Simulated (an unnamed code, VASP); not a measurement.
# MoSeS (2H-MoSSe bilayer, AA): VASP beside the unnamed code, part 2 of 2

One calculation is typed for both programs; each brings its own data sets. How far apart do they land? The structure shown is the start of the unnamed-code relaxation below; VASP solves that cell, so the two are compared at the walk's first step.

VASP 6.6.1 and the unnamed code.

So far: Set-up; the unnamed code: relaxation, PBE with D3(BJ); VASP: single point, PBE with D3(BJ), start cell.

## (3) VASP: single point, PBE with D3(BJ), start cell (continued)

Level of this step: PBE with D3(BJ), no spin polarisation; plane waves and PAW (Se, Mo_sv, S) (VASP).

Numbers of over 12 decimals in the logs are rounded to 6 here.

OUTCAR, selected parts (step 3):

```text
ion  position               nearest neighbor table
   1  0.333  0.667  0.207-   3 2.61   3 2.61   3 2.61
   2  0.333  0.667  0.355-   4 2.61   4 2.61   4 2.61
   3  0.000  0.000  0.249-   5 2.46   5 2.46   5 2.46   1 2.61   1 2.61   1 2.61
   4  0.000  0.000  0.397-   6 2.46   6 2.46   6 2.46   2 2.61   2 2.61   2 2.61
   5  0.333  0.667  0.285-   3 2.46   3 2.46   3 2.46
   6  0.333  0.667  0.433-   4 2.46   4 2.46   4 2.46

  LATTYP: Found a hexagonal cell.
 ALAT       =     3.2500000000
 C/A-ratio  =    13.3760880000

 Subroutine GETGRP returns: Found  6 space group operations
 (whereof  6 operations were pure point group operations)

The static configuration has the point symmetry C_3v.

 Found     19 irreducible k-points:

   k-points           NKPTS =     19   k-points in BZ     NKDIM =     19   number of bands    NBANDS=     32

   dimension x,y,z NGX =    24 NGY =   24 NGZ =  288
   dimension x,y,z NGXF=    48 NGYF=   48 NGZF=  576

   ENCUT  =  400.0 eV  29.40 Ry    5.42 a.u.   5.30  5.30 70.89*2*pi/ulx,y,z

   NELECT =      52.0000    total number of electrons

 k-points in reciprocal lattice and weights: Automatic mesh
   0.00000000  0.00000000  0.00000000       0.007
   0.08333333  0.00000000  0.00000000       0.042
   0.16666667  0.00000000  0.00000000       0.042
   0.25000000  0.00000000  0.00000000       0.042
   0.33333333  0.00000000  0.00000000       0.042
   0.41666667  0.00000000  0.00000000       0.042
   0.50000000  0.00000000  0.00000000       0.021
   0.08333333  0.08333333  0.00000000       0.042
   0.16666667  0.08333333  0.00000000       0.083
[...]
0.33333333  0.25000000  0.00000000       0.083
   0.33333333  0.33333333  0.00000000       0.014

 dipolmoment           0.000000      0.000000      0.067751 electrons x Angstroem

 average (electrostatic) potential at core
       1 -60.5074       2 -59.9311       3 -84.0684       4 -83.4863       5 -93.6736
       6 -93.0691

 E-fermi :  -1.4003

 k-point     1 :       0.0000    0.0000    0.0000
  band No.  band energies     occupation
    ...
     22      -3.2870      2.00000
     23      -2.7050      2.00000
     24      -2.7050      2.00000
     25      -2.3573      2.00000
     26      -1.7682      1.99872
     27       0.2591      0.00000
     28       0.2591      0.00000
     29       0.4997      0.00000
     30       0.4997      0.00000
     31       0.9162      0.00000
    ...

 k-point     2 :       0.0833    0.0000    0.0000
  band No.  band energies     occupation
    ...
     22      -3.3594      2.00000
     23      -2.9262      2.00000
     24      -2.8264      2.00000
     25      -2.2428      2.00000
     26      -1.8375      1.99968
     27       0.0553      0.00000
     28       0.1181      0.00000
     29       0.2677      0.00000
     30       0.5019      0.00000
     31       0.7258      0.00000
    ...

 k-point     3 :       0.1667    0.0000    0.0000
  band No.  band energies     occupation
    ...
     22      -3.5821      2.00000
     23      -3.2288      2.00000
     24      -3.0142      2.00000
     25      -2.3429      2.00000
     26      -2.1135      2.00000
     27      -0.5605      0.00000
     28      -0.1764      0.00000
     29       0.0277      0.00000
     30       0.4012      0.00000
     31       0.6053      0.00000
    ...

 Edisp (eV)   -2.24399

  Total      -4.83052    -4.83053    -7.38115     0.00000    -0.00000     0.00000
  in kB     -19.46234   -19.46234   -29.73891     0.00000    -0.00000     0.00000
  external pressure =      -22.89 kB  Pullay stress =        0.00 kB

  energy-cutoff  :      400.00
  volume of cell :      397.66
      direct lattice vectors                 reciprocal lattice vectors
     3.250000000  0.000000000  0.000000000     0.307692308  0.177646209  0.000000000
    -1.625000000  2.814583000  0.000000000     0.000000000  0.355292418  0.000000000
     0.000000000  0.000000000 43.472286000     0.000000000  0.000000000  0.023003161

 POSITION                                       TOTAL-FORCE (eV/Angst)
 -----------------------------------------------------------------------------------
      0.00000      1.87639      9.00000         0.000000      0.000000      1.500542
      0.00000      1.87639     15.44307         0.000000      0.000000      1.933426
      0.00000      0.00000     10.80842         0.000000      0.000000     -0.422987
      0.00000      0.00000     17.25150         0.000000      0.000000     -0.315376
      0.00000      1.87639     12.39307        -0.000000     -0.000000     -1.596139
      0.00000      1.87639     18.83614        -0.000000     -0.000000     -1.099465
 -----------------------------------------------------------------------------------
    total drift:                               -0.000000      0.001119     -0.000563

  FREE ENERGIE OF THE ION-ELECTRON SYSTEM (eV)
  ---------------------------------------------------
  free  energy   TOTEN  =       -43.5894576415 eV

  energy  without entropy=      -43.5894248604  energy(sigma->0) =      -43.58944125

 vacuum level on the upper side and lower side of the slab         4.124         2.784

 total charge
# of ion       s       p       d       tot
------------------------------------------
    1        1.482   2.285   0.052   3.819
    2        1.490   2.286   0.055   3.830
    3        2.264   6.176   3.847  12.287
    4        2.265   6.177   3.845  12.286
    5        1.368   2.311   0.000   3.680
    6        1.362   2.306   0.000   3.669
--------------------------------------------------
tot         10.231  21.541   7.799  39.571

[... 3 further parts left out ...]
```

## (4) Side by side

Known differences besides the potentials themselves: the unnamed code cuts the interaction across the vacuum, VASP repeats the sheet with a dipole correction (LDIPOL); the data sets hold 72 valence electrons in the unnamed code (on its default PAW (the set named soft_2) files) and 52 in VASP; the cutoff is 420 eV in the unnamed code and 400 eV in VASP. Total energies have different zeros and are not compared.

Forces (eV/Å; atoms numbered as in POSCAR):

```csv
atom,"unnamed code x, y, z","VASP x, y, z"
Se1,"0.000, 0.000, 1.527","0.000, 0.000, 1.501"
Se2,"0.000, 0.000, 1.959","0.000, 0.000, 1.933"
Mo3,"0.000, 0.000, -0.450","0.000, 0.000, -0.423"
Mo4,"0.000, 0.000, -0.345","0.000, 0.000, -0.315"
S5,"0.000, 0.000, -1.593","0.000, 0.000, -1.596"
S6,"0.000, 0.000, -1.098","0.000, 0.000, -1.099"
```

The forces differ by 13 meV/Å r.m.s., which is 1.7 % of the r.m.s. force of 0.746 eV/Å (both taken over all components). Where the cell holds vacuum, a pressure given here is an average over it and none of the material.

## (5) Summary of results

```yaml
r_m_s_force_difference_single_point_pbe_with_d3_bj_start_cell: 1.7 % of the r.m.s. force
```

What this shows: The r.m.s. force difference is 1.7 % of the r.m.s. force (single point, PBE with D3(BJ), start cell), within the 3 % picked in this series as the mark of a large difference. The data sets hold unlike numbers of valence electrons (72 in the unnamed code and 52 in VASP), so part of the differences may come from the potentials. Such differences can come from data sets, numerical settings and the points named under the comparisons, not from the functional's error against experiment.

Measured cost of the runs behind these results (MoSeS, 6 atoms, k-mesh 12×12×1), on shared hosts:

| program | run | level | cutoff | hardware | wall time |
| --- | --- | --- | --- | --- | --- |
| VASP | SCF | PBE+D3(BJ) | 400 eV | 2 MPI ranks of Intel Xeon Platinum 8559C (Emerald Rapids) | not given |
| unnamed code | cell relaxation | PBE-D3(BJ) | 420 eV | 4 threads of Arm Neoverse V1 | 89 s |

[Lines on the potential files, build, host, timing and source positions are cut from VASP's logs without a mark.]

[Logs are printed without paths, hosts, clocks, repeated set-up lines and the standing remarks that a program may print on its own settings, such as how far it seeks lower states.]

[Hosts, paths, dates, database ids (printed as entryN), source tags and the programs' standing remarks are cut or masked in the printed files.]

[VASP runs that did not converge can be left out without a line of their own.]
